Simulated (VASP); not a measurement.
A 63-atom supercell of BN (zinc blende) holds Si on the B site with a neighbouring N vacancy in charge state +1. It is relaxed twice in PBE, for total moments of 1 and 3 μB, and each structure then gets a single-point HSE06 energy with its moment held. Method of the energies: HSE06 screened hybrid, VASP's PBE PAW potentials (set 64) (plane waves; VASP 6.6.1). Numerical set-up: PREC = Normal, LREAL = Auto, ISYM = 0, NELECT = 251.0, EDIFF = 1E-5, 400 eV cut-off, 1×1×1 Γ-centred mesh, Gaussian smearing of 0.050 eV, potentials B N Si.

The cell is charged, with a uniform compensating background. The supercell is sampled at Γ alone, which is coarse: total energies, pressure and levels can be off, energies of defects by several tenths of an eV.

Q: Which spin state lies lower, and by how much?

A: The state with 1 μB lies lower, by 3.22 eV.

The cell is a supercell with a defect, built from BN (zinc blende). The cell's shape comes from a PBE relaxation.
